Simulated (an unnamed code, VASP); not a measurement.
# AlPt (Pt-Al-Al-Pt stack, (100) layers) in two plane-wave programs, part 2 of 2

Wanted: the spread between two codes on one cell, functional and k mesh. The cell is taken from a series of runs on this material, whose earlier steps may have relaxed, scaled, displaced or heated it; both programs get it as it stands.

VASP 6.6.1 and the unnamed code.

So far: Starting point; VASP: zone-centre phonons, PBEsol.

## Step 3: unnamed code: zone-centre phonons, PBEsol

Level of this step: the unnamed code beside VASP: Kohn-Sham DFT, plane waves, PBEsol (unnamed code).

The unnamed code runs on its PAW soft_1 files.

The same cell, functional, mesh and smearing now go to the unnamed code, which takes its cutoff from its data sets.

input.yaml

```yaml
crystal:
  lattice:
    - [2.8075795914, 0.0, 0.0]
    - [0.0, 2.8075795914, 0.0]
    - [0.0, 0.0, 35.949999695]
  atoms:
    - { symbol: Pt, position: [0.0, 0.0, 0.1638700482] }
    - { symbol: Al, position: [0.5, 0.5, 0.2065590802] }
    - { symbol: Al, position: [0.0, 0.0, 0.2684061533] }
    - { symbol: Pt, position: [0.5, 0.5, 0.3110951853] }
  periodic: [true, true, false]
kpoints:
  mp_grid: { grid: [6, 6, 1] }
hamiltonian:
  xc: pbesol
  pseudopotentials: { kind: paw, paw: { folder: soft_1 }, xc_functional: pbe }
scf:
  occupations: { method: methfessel_paxton, width: 0.2 }
output:
  eigenvalues: true
phonons:
  method: dfpt
  qmesh: [2, 2, 1]
  temperatures: { t_max: 1000, t_step: 50 }
  qpath:
    path: [[0.0, 0.0, 0.0], [0.0, 0.5, 0.0], [0.5, 0.5, 0.0], [0.0, 0.0, 0.0]]
    npoints: 10
```

Started as:

```
$ dft run input.yaml --threads 4 --pin off --max-ram 12288MiB --backend cpu --events-out ev --progress --plain --runs-dir out
```

Numbers of over 12 decimals in the logs are rounded to 6 here.

What it wrote:

```text
Warning: crystal.symmetry: narrowed to the stabiliser of the run's FFT grids — unitary ops 16 → 8. A phonons.method: dfpt run fills in the rows of the dynamical matrix that it does not solve by its symmetry operations, which is exact only for operations that map its FFT grids onto themselves: filled in by any other, the frequencies could depend on the order in which like atoms are typed, or, by more than the grids' own error, on where the crystal sits among the grids' points. Excluded: 8 operations. The run can therefore solve more perturbations, solve them on more k-points, or both, and cost more. [rest of the remark cut]
Engine: dft, aarch64-unknown-linux-gnu
Pseudopotentials: kind: paw
Pseudopotential: Pt, paw, valence charge 18, recommended cutoff 420 eV (normal), soft_1/Pt.paw
Pseudopotential: Al, paw, valence charge 3, recommended cutoff 420 eV (normal), soft_1/Al.paw
Functional definition: PBEsol
  exchange = pbesol_x
  correlation = pbesol_c
Crystal: 4 atoms, lattice volume = 283.376 Å³
Basis set: ecut = 420 eV, 5613 PW (Γ), exchange–correlation on 40×40×486 points (8 copies of the dense FFT grid, shifted against one another)
Bands: 26, of which v1, the nominal top of the filled ones, is band 21 counted from 1 (20 counted from 0)
Symmetry: 16 space group operations
k-points: 10 of 36 (irreducible under 8 space group operations)
Non-local potential: Pt, projectors of the file, l = 0: 3, l = 1: 2, l = 2: 2, l = 3: 1
Non-local potential: Al, projectors of the file, l = 0: 2, l = 1: 2, l = 2: 1
PAW form: soft (Blöchl's): semilocal exchange-correlation on the pseudo side does not see the compensation charge
PAW frozen core: Pt, regenerated for the run's functional, and the local potential with it (the file was generated under x = pbe(κ = 0.804, μ = 0.219515), c = pbe(β = 0.066725))
PAW frozen core: Al, regenerated for the run's functional, and the local potential with it (the file was generated under x = pbe(κ = 0.804, μ = 0.219515), c = pbe(β = 0.066725))
PAW one-centre angular grid: Pt, 590 points (default); XC on 64 Gauss nodes
PAW one-centre angular grid: Al, 110 points (default); XC on 64 Gauss nodes
Initial density: superposition of atomic densities (neutral atoms: chi_scale 0, normalization atom)
Initial wavefunctions: pseudopotential atomic-orbital guess
Functional: x = pbesol(κ = 0.804, μ = 0.123457), c = pbesol(β = 0.046)
SCF iter   1: F=—  HF=-25823.042987 eV  |F-HF|=—  |Δ(HF+E_count)|=         —  Δρ=4.28e-2  dr2=1.60e1  ethr=3.10e-3  ⟨swp⟩=12.8  Hψ=2146  notcnv=0
preconditioner: auto → LDOS  [insulator: Δε(μ)=0.360 eV  Ē_g=6.964 eV  σ=0.200 eV  W_gap=0.52  n_scr=22 (ndim 8)  ℏωp=11.2 eV  f_vac=0.734  D(μ)=1.71/eV (n_scr^D=10)  ε∞_Penn≈3.6  β→1.0]
SCF iter   2: F=—  HF=-25826.289076 eV  |F-HF|=—  |Δ(HF+E_count)|=    3.25e0  S|Δr|=    0.00e0  Δρ=4.91e-2  dr2=3.28e1  ethr=3.10e-3  ⟨swp⟩=5.2  Hψ=950  notcnv=0  defer=3
SCF iter   3: F=—  HF=-25821.794844 eV  |F-HF|=—  |Δ(HF+E_count)|=    4.49e0  S|Δr|=    0.00e0  Δρ=2.10e-2  dr2=5.53e0  ethr=3.10e-3  ⟨swp⟩=4.5  Hψ=821  notcnv=0  defer=3
SCF iter   4: F=—  HF=-25820.908214 eV  |F-HF|=—  |Δ(HF+E_count)|=   8.87e-1  S|Δr|=    0.00e0  Δρ=2.43e-3  dr2=3.00e-2  ethr=3.10e-3  ⟨swp⟩=3.3  Hψ=663  notcnv=0  defer=5
SCF iter   5: F=—  HF=-25820.913180 eV  |F-HF|=—  |Δ(HF+E_count)|=   4.97e-3  S|Δr|=    0.00e0  Δρ=8.90e-4  dr2=2.50e-3  ethr=7.13e-5  ⟨swp⟩=3.2  Hψ=639  notcnv=0  defer=5
SCF iter   6: F=—  HF=-25820.912837 eV  |F-HF|=—  |Δ(HF+E_count)|=   3.44e-4  S|Δr|=    0.00e0  Δρ=2.25e-4  dr2=6.71e-4  ethr=5.95e-6  ⟨swp⟩=3.6  Hψ=577  notcnv=0  defer=5
SCF iter   7: F=—  HF=-25820.912755 eV  |F-HF|=—  |Δ(HF+E_count)|=   8.17e-5  S|Δr|=    0.00e0  Δρ=1.11e-4  dr2=5.81e-5  ethr=1.60e-6  ⟨swp⟩=2.4  Hψ=414  notcnv=0  defer=5
SCF iter   8: F=—  HF=-25820.912753 eV  |F-HF|=—  |Δ(HF+E_count)|=   2.19e-6  S|Δr|=    0.00e0  Δρ=3.38e-5  dr2=4.31e-6  ethr=1.38e-7  ⟨swp⟩=3.7  Hψ=628  notcnv=0  defer=5
SCF iter   9: F=—  HF=-25820.912744 eV  |F-HF|=—  |Δ(HF+E_count)|=   8.49e-6  S|Δr|=    0.00e0  Δρ=6.75e-6  dr2=1.55e-7  ethr=1.03e-8  ⟨swp⟩=3.7  Hψ=586  notcnv=0  defer=5
SCF iter  10: F=—  HF=-25820.912793 eV  |F-HF|=—  |Δ(HF+E_count)|=   4.91e-5  S|Δr|=    0.00e0  Δρ=1.60e-6  dr2=5.32e-9  ethr=3.68e-10  ⟨swp⟩=3.5  Hψ=581  notcnv=0  defer=5
SCF iter  11: F=—  HF=-25820.912793 eV  |F-HF|=—  |Δ(HF+E_count)|=   1.61e-8  S|Δr|=    0.00e0  Δρ=4.28e-7  dr2=6.57e-10  ethr=1.27e-11  ⟨swp⟩=4.0  Hψ=672  notcnv=0  defer=5
SCF iter  12: F=—  HF=-25820.912793 eV  |F-HF|=—  |Δ(HF+E_count)|=  3.53e-10  S|Δr|=    0.00e0  Δρ=1.02e-7  dr2=8.69e-11  ethr=1.56e-12  ⟨swp⟩=3.3  Hψ=592  notcnv=0  defer=5
SCF iter  13: F=-25820.912793 eV  HF=-25820.912793 eV  |F-HF|=1.46e-11  |Δ(HF+E_count)|=  4.95e-10  S|Δr|=    0.00e0  Δρ=2.13e-8  dr2=1.35e-12  ethr=1.00e-12  ⟨swp⟩=17.6  Hψ=2434  notcnv=0
SCF 1 converged in 13 iterations: F = -25820.912793 eV  dr2 = 1.35e-12
  greatest PAW one-centre occupation: 1.000 electrons in one spin orbital (limit 2), on the Pt atom at site 3 (counted from 0), in its partial waves of l = 0
phonons: the bands overlap, so this run is a metal and interpolates without the dipole-dipole term. If the crystal is really an insulator or semiconductor, its LO-TO splitting is missing
NSCF: frozen V_eff on 10 k-points
NSCF: frozen V_eff on 16 k-points
DFPT response loops at q = (0, 0, 0) (fractional): preconditioner auto → none (partly filled bands, converged f_vac=0.736); β = 0.50; Broyden in place of MSR1
NSCF: frozen V_eff on 32 k-points
DFPT response loops at q = (0, -0.5, 0) (fractional): mixed as the last ones told, above
NSCF: frozen V_eff on 32 k-points
DFPT response loops at q = (-0.5, -0.5, 0) (fractional): mixed as the last ones told, above
SCF converged after 13 iterations
Stability not checked: this state was not tested for a lower state beside it, because cold or Methfessel-Paxton smearing, or corrected tetrahedra, fill the levels in a way that the test cannot read (fill_not_monotonic; see scf.lower_state_search)
Free energy (F): -25820.912793 eV
Harris-Foulkes:  -25820.912793 eV  (|F-HF|=1.46e-11)
Internal energy: -25820.914167 eV  (E = F + TS)
E sigma→0 (E₀):  -25820.913137 eV
Entropy (-TS):   0.001374 eV (0.343 meV/atom)
Fermi energy:    -5.183886 eV
Step filling:    the computed levels leave a gap of 0.1963 eV = 1.0 smearing widths at the electron count; against every level under it full and every level over it empty, smearing changes F+E_penalty+E_count by +5.371 meV and its σ→0 estimate by +5.028 meV
--- Per-component energies (eV) ---
  E_band       = -1347.575707
  E_kinetic    = 1245.595055
  E_local      = -128520.966276  (includes V_loc(G=0)·N_el)
  E_nonlocal   = 434.698007
  E_hartree    = 63372.887634
  E_xc         = -538.108871
  E_vxc        = -602.004229  (∫ρ·V_xc dr)
  E_paw        = -19606.949467  (= ΣΔE_a)
  E_vpaw       = -650.675669  (= ΣTr[D̂ρ^β])
  E_aug_tail   = 0.002245  (compensation charges beyond the density's cutoff)
  E_ewald      = 57791.315164
  E_core_change = 0.612341  (= ΣΔE_core)
  E_smearing   = 0.001374  (= −TS)
  E_closure    = 0.000000  (closes the sum)
  Σ components = -25820.912793   (vs F -25820.912793, Δ=0.00e0)
--- Band table (eV; the first three rows and the last of 10) ---
  k-point 0: bands = [... 17 lower, -7.4293, -7.4293, -6.3611, -6.3607, -6.1484, -4.3730, -0.2933 (-0.3013°), -0.0710, ... 1 higher]
  k-point 1: bands = [... 17 lower, -7.3905, -7.3741, -6.8377, -6.8372, -5.2663, -3.4245, -1.8802, 0.1785, ... 1 higher]
  k-point 2: bands = [... 17 lower, -7.7476, -7.1628, -7.1555, -7.0953, -5.5127, -3.4994, -2.9120, -0.8744, ... 1 higher]
  k-point 9: bands = [... 17 lower, -5.3934, -5.0207, -5.0207, -4.0505, -4.0505, -3.3641, -3.3641, -0.9831, ... 1 higher]
  ° read free of the cell's end (the report's vacuum.weakly_bound_levels)
--- Phonons (Γ-DFPT): 8 representative perturbations + reference (Σ response iterations 40) ---
  ASR residual: 2.110e-5 → 0.000e0 eV/Å²; symmetrization residual: 2.061e-5 eV/Å²
  The last average, over the group as it would stand without the narrowing to the FFT grids, took up to 2.317e-6 eV/Å² of the zone centre's force constants
  ASR residual per site (eV/Å²): 1.61e-5 2.11e-5 1.95e-5 1.31e-5
  Γ frequencies (cm⁻¹): -11.79 -11.79 0.00 0.00 0.00 72.76 215.82 215.82 232.65 232.65 305.63 350.54
--- Phonons (arbitrary-q DFPT): 3 irreducible q on the 2×2×1 mesh ---
  q = [0.0000, 0.0000, 0.0000] (star 1, of the zone-centre solve; hermiticity 4.19e-6, symmetrization 3.24e-13, taken by the last average 2.36e-7): -11.79 -11.79 -0.00 -0.00 0.00 72.76 215.82 215.82 232.65 232.65 305.63 350.54
  q = [0.0000, -0.5000, 0.0000] (star 2, 12 solved perturbations on 16 of 36 k-point pairs; hermiticity 3.44e-7, symmetrization 2.57e-9, taken by the last average 1.34e-7): 93.10 93.10 94.29 94.29 120.38 120.38 209.03 209.03 283.22 283.22 396.92 396.92
  q = [-0.5000, -0.5000, 0.0000] (star 1, 8 solved perturbations in 104 linear systems a pass and spin channel, the states on 16 of 36 k-point pairs; hermiticity 5.35e-7, symmetrization 1.86e-9, taken by the last average 1.21e-7): 124.08 124.08 150.44 150.44 153.28 153.28 262.69 262.69 340.76 340.76 341.84 341.84
  sum rule: each row above includes the acoustic sum rule's correction from the zone centre's row sums; it moved no ω² by more than (0.46 cm⁻¹)²
  mesh force constants: q→R imaginary residual 1.79e-17; ASR residual 2.110e-5 → 0.000e0 eV/Å²; symmetrization residual 4.441e-15 eV/Å²
  interpolated dispersion: 31 rows × 12 modes
  density of states and harmonic sums: on the 22×22×1 q-mesh, interpolated from the force constants of a 2×2×1 supercell (no non-analytic term)
  largest difference from the sums on the solved wave vectors: F 2.65e-1 eV, S 3.64e-4 and C_V 9.90e-5 eV/K
  zero-point energy: 0.146035 eV/cell   skipped modes (ω ≤ 0): 13, of them read as no rigid motion or as one in doubt: 10 (9.504e-2 modes/cell left out, lowest -17.05 cm⁻¹)   left out of the sums: 8.44e-3 of the cell's modes: C_V's classical limit lies that fraction below 3 k_B per atom; for a crystal, a wire or a layer, F and S can be off by more, and a phonons.interpolated_qmesh denser along its periods is the remedy for the sampling
```

Wall time 2.1 min (4 threads of Arm Neoverse V1, shared host); peak memory 1 GiB.

## Step 4: Side by side

Known differences besides the potentials themselves: the unnamed code cuts the interaction across the vacuum, VASP repeats the sheet without a dipole correction; VASP's run holds the zone centre alone; the data sets hold 42 valence electrons in the unnamed code (on its PAW soft_1 files) and 26 in VASP; the cutoff is 420 eV in the unnamed code and 500 eV in VASP; the unnamed code makes its cores anew for this functional, VASP keeps those of its PBE data sets. Total energies have different zeros and are not compared.

Compared:

```
                                                   quantity  unnamed  VASP  difference
optical mode 1 to 2 (imaginary, printed as negative) (cm⁻¹)   -11.8  -19.5        +7.7
                                      optical mode 3 (cm⁻¹)    72.8   72.6     +0.25 %
                                 optical mode 4 to 5 (cm⁻¹)   215.8  217.7     -0.85 %
                                 optical mode 6 to 7 (cm⁻¹)   232.7  232.6     +0.04 %
                                      optical mode 8 (cm⁻¹)   305.6  303.0     +0.86 %
                                      optical mode 9 (cm⁻¹)   350.5  349.5     +0.30 %
```

Modes are paired by rising frequency, not by their patterns, so a pair may set unlike modes beside each other; they are those without the splitting of longitudinal modes. Where the cell holds vacuum, a pressure given here is an average over it and none of the material.

## Step 5: Summary of results

```yaml
r_m_s_difference_of_the_optical_zone_centre_modes_each_program_s_sorted_by_frequency_zone_centre_phonons_pbesol: 3.9 cm⁻¹
difference_in_optical_mode_8_zone_centre_phonons_pbesol: +0.9 %
```

In words: The r.m.s. difference of the optical zone-centre modes, each program's sorted by frequency is 3.9 cm⁻¹ (zone-centre phonons, PBEsol). The data sets hold unlike numbers of valence electrons (42 in the unnamed code and 26 in VASP), so part of the differences may come from the potentials. Among the rows given in per cent, the largest difference of the zone-centre phonons, PBEsol pair is in optical mode 8, +0.9 %. What causes the difference of the zone-centre phonons, PBEsol pair stays open here. 1 further pair of this series is not shown here. Such differences can come from data sets, numerical settings and the points named under the comparisons, not from the functional's error against experiment.

[Lines on the potential files, build, host, timing and source positions are cut from VASP's logs without a mark.]

[Logs are printed without paths, hosts, clocks, repeated set-up lines and the standing remarks that a program may print on its own settings, such as how far it seeks lower states.]

[Hosts, paths, dates, database ids (printed as entryN), source tags and the programs' standing remarks are cut or masked in the printed files.]

[VASP runs that did not converge can be left out without a line of their own.]
